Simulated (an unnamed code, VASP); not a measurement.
# TeMoS in two plane-wave programs, part 2 of 3

Wanted: the spread between two codes on one cell, functional and k mesh. The cell is taken from a series of runs on this material, whose earlier steps may have relaxed, scaled, displaced or heated it; both programs get it as it stands.

VASP 6.6.1 and the unnamed code.

So far: The starting structure; the unnamed code: zone-centre phonons, PBEsol, pair 1.

### 3. VASP: zone-centre phonons, PBEsol, pair 1

Level of this step: PBEsol, no spin polarisation; plane waves and PAW (Mo_sv, S, Te) (VASP).

The same cell, functional and mesh now go to VASP, with its own data sets.

Lines of VASP's logs that name or quote its potential files are left out.

The input, INCAR:

```
SYSTEM = TeMoS
PREC = Accurate
ENCUT = 500
EDIFF = 1E-08
NELM = 120
ISMEAR = 0
SIGMA = 0.01
LREAL = .FALSE.
ALGO = Normal
GGA = PS
NBANDS = 19
LASPH = .TRUE.
LORBIT = 11
LWAVE = .FALSE.
LCHARG = .FALSE.
ISIF = 2
IBRION = 8
GGA_COMPAT = .FALSE.
EFERMI = MIDGAP
NELMDL = -8
KPAR = 2
```

The input, POSCAR:

```
TeMoS
1.0
    3.4137527666      0.0000000000      0.0000000000
   -1.7068763833      2.8702879788      0.0000000000
    0.0000000000      0.0000000000     30.4000000000
Mo S Te
1 1 1
Direct
    0.3318764985      0.6637529971      0.3325139504
    0.6674641327      0.3349282655      0.3802541674
    0.6673260353      0.3346520707      0.2707845138
```

The input, KPOINTS:

```
Automatic mesh
0
Gamma
9 9 1
0 0 0
```

PAW data sets: Mo_sv, S and Te (PBE family, release 64).

Command:

```sh
> mpirun -np 2 vasp_std
```

Numbers of over 12 decimals in the logs are rounded to 6 here.

Output:

```text
[banner, memory and clock lines left out]
running    2 mpi-ranks, on    1 nodes
 distrk:  each k-point on    1 cores,    2 groups
 distr:  one band on    1 cores,    1 groups

 POSCAR found type information on POSCAR MoS Te
 POSCAR found :  3 types and       3 ions
|                                                                             |
|               ----> ADVICE to this user running VASP <----                  |
|                                                                             |
|     You enforced a specific xc type in the INCAR file but a different       |
|     [... a line on the potential file left out ...]
|     I HOPE YOU KNOW WHAT YOU ARE DOING!                                     |
|                                                                             |

 LDA part: xc-table for (Slater+PW92), standard interpolation
 POSCAR, INCAR and KPOINTS ok, starting setup
 FFT: planning ... GRIDC
 FFT: planning ... GRID_SOFT
 FFT: planning ... GRID
 WAVECAR not read
 entering main loop
       N       E                     dE             d eps       ncg     rms          rms(c)
DAV:   1     0.136826936029E+03    0.13683E+03   -0.12220E+04  1350   0.974E+02
DAV:   2    -0.100521490708E+02   -0.14688E+03   -0.14353E+03  1329   0.201E+02
DAV:   3    -0.223121599932E+02   -0.12260E+02   -0.12201E+02  1330   0.525E+01
DAV:   4    -0.225135365318E+02   -0.20138E+00   -0.20082E+00  1422   0.730E+00
DAV:   5    -0.225151558790E+02   -0.16193E-02   -0.16191E-02  1218   0.670E-01
DAV:   6    -0.225152159170E+02   -0.60038E-04   -0.60038E-04  1433   0.102E-01
DAV:   7    -0.225152163235E+02   -0.40647E-06   -0.40638E-06  1260   0.869E-03
DAV:   8    -0.225152163375E+02   -0.14084E-07   -0.13987E-07  1438   0.118E-03    0.198E+01
DAV:   9    -0.215942410677E+02    0.92098E+00   -0.77762E+00  1056   0.173E+01    0.764E+00
DAV:  10    -0.215185614700E+02    0.75680E-01   -0.46863E+00  1049   0.115E+01    0.499E+00
DAV:  11    -0.213040359782E+02    0.21453E+00   -0.14125E+00   995   0.655E+00    0.166E+00
DAV:  12    -0.212996655385E+02    0.43704E-02   -0.45174E-02  1114   0.128E+00    0.848E-01
DAV:  13    -0.212968870381E+02    0.27785E-02   -0.11597E-02  1098   0.731E-01    0.462E-01
DAV:  14    -0.212963251756E+02    0.56186E-03   -0.12912E-03  1189   0.219E-01    0.128E-01
[...]
DAV:  25    -0.212969155673E+02   -0.58239E-05   -0.15972E-07  1017   0.963E-04    0.921E-04
DAV:  26    -0.212969171758E+02   -0.16085E-05   -0.16965E-08   956   0.386E-04    0.619E-04
DAV:  27    -0.212969188745E+02   -0.16987E-05   -0.30766E-08   882   0.543E-04    0.269E-04
DAV:  28    -0.212969193452E+02   -0.47068E-06   -0.24566E-09   922   0.159E-04    0.307E-04
DAV:  29    -0.212969197202E+02   -0.37499E-06   -0.24032E-09   909   0.130E-04    0.116E-04
DAV:  30    -0.212969198184E+02   -0.98183E-07    0.21644E-10   819   0.674E-05    0.776E-05
DAV:  31    -0.212969198512E+02   -0.32855E-07    0.68046E-10   697   0.554E-05    0.334E-05
DAV:  32    -0.212969198588E+02   -0.75975E-08    0.81961E-10   643   0.269E-05
   1 F= -.21296920E+02 E0= -.21296920E+02  d E =0.000000E+00
 Linear response reoptimize wavefunctions to high precision
DAV:   1    -0.212969198604E+02   -0.16316E-08    0.86103E-10   693   0.126E-05
DAV:   2    -0.212969198605E+02   -0.45475E-10    0.87554E-10   631   0.484E-06
 Linear response DOF=           9
 Linear response progress:
  Degree of freedom:   1/  9
       N       E                     dE             d eps       ncg     rms          rms(c)
RMM:   1    -0.781028867012E+00   -0.78103E+00    0.39060E+00  1668   0.209E+01
RMM:   2    -0.576121686267E+00    0.20491E+00   -0.30720E-01  2329   0.379E+00    0.164E-01
RMM:   3    -0.575782095760E+00    0.33959E-03   -0.65718E-03  3155   0.569E-01    0.889E-02
RMM:   4    -0.575024539088E+00    0.75756E-03   -0.40939E-04  3638   0.163E-01    0.318E-02
RMM:   5    -0.574899632406E+00    0.12491E-03   -0.83894E-05  3749   0.506E-02    0.639E-03
[...]
RMM:  12    -0.736153691762E+00    0.95848E-07   -0.35001E-07  2057   0.226E-04    0.523E-05
RMM:  13    -0.736154272111E+00   -0.58035E-06   -0.24175E-07  1837   0.231E-04    0.299E-05
RMM:  14    -0.736154167536E+00    0.10458E-06   -0.28034E-07  1996   0.866E-05    0.155E-05
RMM:  15    -0.736154081632E+00    0.85904E-07   -0.83624E-08  1808   0.944E-05    0.972E-06
RMM:  16    -0.736154076548E+00    0.50839E-08   -0.16071E-08  1871   0.418E-05    0.350E-06
 first order change of Fermi-energy   0.18992E+01
 force on displaced ion       1 direction 3 :  -0.000  -0.182 -24.105
 Linear response progress:
  Degree of freedom:   4/  9
       N       E                     dE             d eps       ncg     rms          rms(c)
RMM:   1    -0.111736943642E+00   -0.11174E+00   -0.12658E-01  3897   0.176E+00
RMM:   2    -0.953275187745E-01    0.16409E-01   -0.14265E-02  2586   0.574E-01    0.131E-01
RMM:   3    -0.957150256663E-01   -0.38751E-03   -0.57706E-04  2635   0.135E-01    0.737E-02
RMM:   4    -0.959471977303E-01   -0.23217E-03   -0.75885E-05  2703   0.498E-02    0.154E-02
RMM:   5    -0.959415378912E-01    0.56598E-05   -0.31133E-06  2891   0.113E-02    0.637E-03
RMM:   6    -0.959220581703E-01    0.19480E-04   -0.72871E-08  2752   0.413E-03    0.210E-03
[...]
RMM:  14    -0.949733529538E-01   -0.43639E-08   -0.46479E-09  1518   0.119E-05    0.993E-07
 first order change of Fermi-energy  -0.28884E-02
 force on displaced ion       2 direction 2 :   0.000  -8.966  -0.452
 Linear response progress:
  Degree of freedom:   6/  9
       N       E                     dE             d eps       ncg     rms          rms(c)
RMM:   1    -0.162970078560E+00   -0.16297E+00   -0.86523E-02  2379   0.178E+00
RMM:   2    -0.148546184847E+00    0.14424E-01   -0.15392E-02  1582   0.594E-01    0.305E-01
RMM:   3    -0.148704209314E+00   -0.15802E-03   -0.12383E-03  1507   0.187E-01    0.228E-01
RMM:   4    -0.148890571613E+00   -0.18636E-03   -0.50697E-04  1435   0.128E-01    0.734E-02
RMM:   5    -0.148793716319E+00    0.96855E-04   -0.22743E-04  1433   0.911E-02    0.242E-02
RMM:   6    -0.148809725273E+00   -0.16009E-04   -0.11589E-05  1551   0.206E-02    0.713E-03
RMM:   7    -0.148812932593E+00   -0.32073E-05   -0.12168E-06  1700   0.591E-03    0.286E-03
RMM:   8    -0.148815435629E+00   -0.25030E-05   -0.14806E-07  1675   0.151E-03    0.849E-04
RMM:   9    -0.148816781232E+00   -0.13456E-05    0.84862E-09  1571   0.999E-04    0.502E-04
RMM:  10    -0.148818058787E+00   -0.12776E-05   -0.68938E-09  1579   0.341E-04    0.120E-04
RMM:  11    -0.148819019253E+00   -0.96047E-06   -0.13895E-08  1636   0.245E-04    0.885E-05
RMM:  12    -0.148820527771E+00   -0.15085E-05   -0.90945E-08  1714   0.245E-04    0.895E-05
RMM:  13    -0.148820909141E+00   -0.38137E-06   -0.17687E-08  1671   0.117E-04    0.182E-05
RMM:  14    -0.148821288121E+00   -0.37898E-06   -0.10472E-08  1716   0.825E-05    0.112E-05
RMM:  15    -0.148821286846E+00    0.12757E-08   -0.31818E-08  1817   0.618E-05    0.152E-05
 first order change of Fermi-energy  -0.79974E+00
 force on displaced ion       2 direction 3 :  -0.000  -0.455 -14.837
 Linear response progress:
  Degree of freedom:   7/  9
       N       E                     dE             d eps       ncg     rms          rms(c)
RMM:   1    -0.383787809271E-01   -0.38379E-01   -0.17914E-02  3767   0.880E-01
RMM:   2    -0.351726315266E-01    0.32061E-02   -0.34022E-03  2656   0.270E-01    0.709E-02
RMM:   3    -0.352119621632E-01   -0.39331E-04   -0.20749E-04  2686   0.660E-02    0.404E-02
RMM:   4    -0.352150332263E-01   -0.30711E-05   -0.13300E-05  2762   0.204E-02    0.237E-02
RMM:   5    -0.352235184209E-01   -0.84852E-05   -0.58020E-06  2623   0.146E-02    0.278E-03
RMM:   6    -0.352167380672E-01    0.67804E-05   -0.43494E-07  2852   0.378E-03    0.673E-04
RMM:   7    -0.352152789685E-01    0.14591E-05   -0.74994E-09  2957   0.959E-04    0.586E-04
RMM:   8    -0.352147102115E-01    0.56876E-06    0.14837E-08  2873   0.253E-04    0.794E-05
RMM:   9    -0.352147620601E-01   -0.51849E-07    0.14695E-08  2757   0.970E-05    0.283E-05
RMM:  10    -0.352147876315E-01   -0.25571E-07    0.34651E-09  2875   0.397E-05    0.187E-05
RMM:  11    -0.352147797345E-01    0.78970E-08   -0.29406E-09  2958   0.178E-05    0.195E-06
 first order change of Fermi-energy  -0.34139E-03
 force on displaced ion       3 direction 1 :  -6.666  -0.000   0.001
 Linear response progress:
  Degree of freedom:   8/  9
       N       E                     dE             d eps       ncg     rms          rms(c)
RMM:   1    -0.374445632120E-01   -0.37445E-01   -0.19707E-02  2286   0.872E-01
RMM:   2    -0.342995071435E-01    0.31451E-02   -0.34210E-03  1609   0.266E-01    0.702E-02
RMM:   3    -0.343379158835E-01   -0.38409E-04   -0.20745E-04  1621   0.645E-02    0.399E-02
RMM:   4    -0.343397743166E-01   -0.18584E-05   -0.11061E-05  1674   0.202E-02    0.230E-02
RMM:   5    -0.343463860625E-01   -0.66117E-05   -0.49323E-06  1595   0.148E-02    0.499E-03
RMM:   6    -0.343439351490E-01    0.24509E-05   -0.76221E-07  1552   0.541E-03    0.199E-03
RMM:   7    -0.343385939134E-01    0.53412E-05   -0.93095E-08  1688   0.227E-03    0.498E-04
RMM:   8    -0.343381415705E-01    0.45234E-06   -0.14851E-09  1799   0.472E-04    0.446E-04
RMM:   9    -0.343378361869E-01    0.30538E-06   -0.26866E-09  1639   0.160E-04    0.394E-05
RMM:  10    -0.343378169739E-01    0.19213E-07    0.14822E-08  1787   0.551E-05    0.107E-05
RMM:  11    -0.343378084926E-01    0.84814E-08   -0.58534E-10  1723   0.160E-05    0.542E-06
 first order change of Fermi-energy   0.35479E-01
 force on displaced ion       3 direction 2 :   0.000  -6.792   0.287
 Linear response progress:
  Degree of freedom:   9/  9
       N       E                     dE             d eps       ncg     rms          rms(c)
RMM:   1    -0.961523819989E-01   -0.96152E-01    0.43742E-03  2368   0.106E+00
RMM:   2    -0.909900269083E-01    0.51624E-02   -0.55666E-03  1630   0.330E-01    0.195E-01
RMM:   3    -0.908944747697E-01    0.95552E-04   -0.80482E-04  1483   0.154E-01    0.181E-01
RMM:   4    -0.908605008294E-01    0.33974E-04   -0.10454E-04  1513   0.619E-02    0.124E-01
RMM:   5    -0.909067741863E-01   -0.46273E-04   -0.89600E-05  1454   0.545E-02    0.986E-02
RMM:   6    -0.908933874106E-01    0.13387E-04   -0.83815E-05  1505   0.579E-02    0.104E-02
RMM:   7    -0.908969366768E-01   -0.35493E-05   -0.64021E-06  1703   0.147E-02    0.930E-03
RMM:   8    -0.908980231078E-01   -0.10864E-05   -0.28637E-07  1633   0.335E-03    0.500E-03
RMM:   9    -0.908994921627E-01   -0.14691E-05   -0.18654E-07  1658   0.252E-03    0.231E-03
RMM:  10    -0.909017394067E-01   -0.22472E-05   -0.25638E-08  1632   0.695E-04    0.898E-04
RMM:  11    -0.909044341027E-01   -0.26947E-05   -0.84545E-09  1688   0.477E-04    0.354E-04
RMM:  12    -0.909068836541E-01   -0.24496E-05   -0.20964E-08  1686   0.445E-04    0.191E-04
RMM:  13    -0.909086553221E-01   -0.17717E-05   -0.25291E-08  1773   0.394E-04    0.109E-04
RMM:  14    -0.909090163954E-01   -0.36107E-06   -0.39920E-08  1721   0.221E-04    0.426E-05
RMM:  15    -0.909090286097E-01   -0.12214E-07   -0.41592E-08  1742   0.113E-04    0.318E-05
RMM:  16    -0.909090457633E-01   -0.17154E-07   -0.20243E-08  1815   0.729E-05    0.271E-05
RMM:  17    -0.909090587323E-01   -0.12969E-07    0.56734E-09  1737   0.492E-05    0.762E-06
RMM:  18    -0.909090693006E-01   -0.10568E-07    0.75260E-09  1780   0.248E-05    0.947E-06
RMM:  19    -0.909090912357E-01   -0.21935E-07    0.10721E-08  1722   0.241E-05    0.921E-06
RMM:  20    -0.909090915250E-01   -0.28932E-09    0.28399E-08  1602   0.893E-06    0.134E-06
 first order change of Fermi-energy  -0.11005E+01
 force on displaced ion       3 direction 3 :  -0.000   0.286 -12.937
 Linear response finished
```

Hardware: 2 MPI ranks of Intel Xeon 6975P-C (Granite Rapids), shared host.

From OUTCAR (step 3):

```text
ion  position               nearest neighbor table
   1  0.332  0.664  0.333-   2 2.41   2 2.43   2 2.43   3 2.69   3 2.71   3 2.71
   2  0.667  0.335  0.380-   1 2.41   1 2.43   1 2.43
   3  0.667  0.335  0.271-   1 2.69   1 2.71   1 2.71

  LATTYP: Found a base centered orthorhombic cell.
 ALAT       =     3.4137527666
 B/A-ratio  =     1.6816027258
 C/A-ratio  =     8.9051557270

 Subroutine GETGRP returns: Found  2 space group operations
 (whereof  2 operations were pure point group operations)

The static configuration has the point symmetry C_1h.

 Found     25 irreducible k-points:

   k-points           NKPTS =     25   k-points in BZ     NKDIM =     25   number of bands    NBANDS=     19

   dimension x,y,z NGX =    28 NGY =   24 NGZ =  224
   dimension x,y,z NGXF=    56 NGYF=   48 NGZF=  448

   ENCUT  =  500.0 eV  36.75 Ry    6.06 a.u.   6.22  6.09 55.43*2*pi/ulx,y,z

   NELECT =      26.0000    total number of electrons

 k-points in reciprocal lattice and weights: Automatic mesh
   0.00000000  0.00000000  0.00000000       0.012
   0.11111111  0.00000000  0.00000000       0.049
   0.22222222  0.00000000  0.00000000       0.049
   0.33333333  0.00000000  0.00000000       0.049
   0.44444444  0.00000000  0.00000000       0.049
   0.00000000  0.11111111  0.00000000       0.025
   0.11111111  0.11111111  0.00000000       0.049
   0.22222222  0.11111111  0.00000000       0.049
   0.33333333  0.11111111  0.00000000       0.049
[...]
0.00000000  0.44444444  0.00000000       0.025
   0.11111111  0.44444444  0.00000000       0.025

 average (electrostatic) potential at core
       1 -83.9049       2 -93.8376       3 -96.6383

  Total       -1.8244679     -0.4303302      0.0446895      0.0000000     -0.0018108      0.0000000
  in kB       -9.8133138     -2.3146286      0.2403727      0.0000000     -0.0097399      0.0000000
  external PRESSURE =      -3.9625232 kB  Pullay stress =       0.0000000 kB

  energy-cutoff  :      500.00
  volume of cell :      297.87
      direct lattice vectors                 reciprocal lattice vectors
     3.413752767  0.000000000  0.000000000     0.292932754  0.174198549  0.000000000
    -1.706876383  2.870287979  0.000000000     0.000000000  0.348397097  0.000000000
     0.000000000  0.000000000 30.400000000     0.000000000  0.000000000  0.032894737

 POSITION                                       TOTAL-FORCE (eV/Angst)
 -----------------------------------------------------------------------------------
     -0.00000      1.90516     10.10842         0.000000     -0.000102      0.027439
      1.70688      0.96134     11.55973         0.000000     -0.000492      0.003801
      1.70688      0.96055      8.23185        -0.000000      0.000594     -0.031240
 -----------------------------------------------------------------------------------
    total drift:                               -0.000002      0.000014     -0.000202

 Eigenvectors and eigenvalues of the dynamical matrix
 ----------------------------------------------------

   1 f  =   12.285389 THz    77.191374 2PiTHz  409.796458 cm-1    50.808262 meV
             X         Y         Z           dx          dy          dz
     -0.000000  1.905162 10.108424     0.000000    0.043431    0.549366
      1.706876  0.961341 11.559727    -0.000000   -0.070904   -0.829195
      1.706876  0.960548  8.231849    -0.000000   -0.002155   -0.060946

   2 f  =    9.967023 THz    62.624652 2PiTHz  332.464099 cm-1    41.220276 meV
             X         Y         Z           dx          dy          dz
     -0.000000  1.905162 10.108424    -0.000000    0.597539   -0.053867
      1.706876  0.961341 11.559727     0.000000   -0.787943    0.062158
      1.706876  0.960548  8.231849     0.000000   -0.122816    0.015614

   3 f  =    9.790531 THz    61.515718 2PiTHz  326.576948 cm-1    40.490363 meV
             X         Y         Z           dx          dy          dz
     -0.000000  1.905162 10.108424    -0.598562   -0.000000    0.000000
      1.706876  0.961341 11.559727     0.791728    0.000000   -0.000000
      1.706876  0.960548  8.231849     0.122027    0.000000   -0.000000

   4 f  =    6.980501 THz    43.859780 2PiTHz  232.844443 cm-1    28.869019 meV
             X         Y         Z           dx          dy          dz
     -0.000000  1.905162 10.108424    -0.000000   -0.009842    0.564867
      1.706876  0.961341 11.559727    -0.000000   -0.029982    0.428001
      1.706876  0.960548  8.231849     0.000000    0.023789   -0.704400

   5 f  =    4.864196 THz    30.562643 2PiTHz  162.252103 cm-1    20.116688 meV
             X         Y         Z           dx          dy          dz
     -0.000000  1.905162 10.108424    -0.000000    0.515422    0.026956
      1.706876  0.961341 11.559727    -0.000000    0.497565    0.006075
      1.706876  0.960548  8.231849     0.000000   -0.696633   -0.026599

   6 f  =    4.831505 THz    30.357241 2PiTHz  161.161656 cm-1    19.981490 meV
             X         Y         Z           dx          dy          dz
     -0.000000  1.905162 10.108424     0.516214    0.000000    0.000000
      1.706876  0.961341 11.559727     0.497695    0.000000    0.000000
      1.706876  0.960548  8.231849    -0.697010   -0.000000   -0.000000

   7 f/i=    0.000769 THz     0.004834 2PiTHz    0.025661 cm-1     0.003182 meV
             X         Y         Z           dx          dy          dz
     -0.000000  1.905162 10.108424     0.612574    0.000000    0.000000
      1.706876  0.961341 11.559727     0.354212    0.000000    0.000000
      1.706876  0.960548  8.231849     0.706602    0.000000    0.000000

   8 f/i=    0.002048 THz     0.012869 2PiTHz    0.068322 cm-1     0.008471 meV
             X         Y         Z           dx          dy          dz
     -0.000000  1.905162 10.108424    -0.000000   -0.346665    0.505236
      1.706876  0.961341 11.559727    -0.000000   -0.200535    0.291955
      1.706876  0.960548  8.231849    -0.000000   -0.399862    0.582425

   9 f/i=    0.002976 THz     0.018697 2PiTHz    0.099261 cm-1     0.012307 meV
             X         Y         Z           dx          dy          dz
     -0.000000  1.905162 10.108424     0.000000   -0.505101   -0.346743
      1.706876  0.961341 11.559727     0.000000   -0.292291   -0.200282
      1.706876  0.960548  8.231849     0.000000   -0.582373   -0.399921

 ELASTIC MODULI CONTR FROM IONIC RELAXATION (kBar)
 Direction    XX          YY          ZZ          XY          YZ          ZX
 --------------------------------------------------------------------------------
 XX         -83.8026    -49.5686   -179.5260      0.0000      2.8786      0.0000
 YY         -49.5686    -77.9994   -169.0022      0.0000     -4.4832     -0.0000
 ZZ        -179.5260   -169.0022   -465.9235      0.0000      0.4204      0.0000
 XY           0.0000      0.0000      0.0000     -9.3743      0.0000      4.7262
 YZ           2.8786     -4.4832      0.4204      0.0000   -232.6723     -0.0000
 ZX           0.0000     -0.0000      0.0000      4.7262     -0.0000   -184.5177
 --------------------------------------------------------------------------------
```

### 4. Side by side

Known differences besides the potentials themselves: fixed occupations in the unnamed code, narrow Gaussian smearing in VASP; the unnamed code cuts the interaction across the vacuum, VASP repeats the sheet without a dipole correction; the data sets hold 36 valence electrons in the unnamed code (on its PAW soft_1 files) and 26 in VASP; the cutoff is 420 eV in the unnamed code and 500 eV in VASP; the unnamed code makes its cores anew for this functional, VASP keeps those of its PBE data sets. Total energies have different zeros and are not compared.

Compared:

```
             quantity  unnamed  VASP  difference
optical mode 1 (cm⁻¹)   161.0  161.2     -0.09 %
optical mode 2 (cm⁻¹)   162.2  162.3     -0.06 %
optical mode 3 (cm⁻¹)   231.9  232.8     -0.41 %
optical mode 4 (cm⁻¹)   326.8  326.6     +0.05 %
optical mode 5 (cm⁻¹)   332.7  332.5     +0.07 %
optical mode 6 (cm⁻¹)   409.5  409.8     -0.07 %
```

Modes are paired by rising frequency, not by their patterns, so a pair may set unlike modes beside each other; they are those without the splitting of longitudinal modes. Where the cell holds vacuum, a pressure given here is an average over it and none of the material.

(Continued in part 3 of 3.)

[Lines on the potential files, build, host, timing and source positions are cut from VASP's logs without a mark.]

[Logs are printed without paths, hosts, clocks, repeated set-up lines and the standing remarks that a program may print on its own settings, such as how far it seeks lower states.]

[Hosts, paths, dates, database ids (printed as entryN), source tags and the programs' standing remarks are cut or masked in the printed files.]

[VASP runs that did not converge can be left out without a line of their own.]
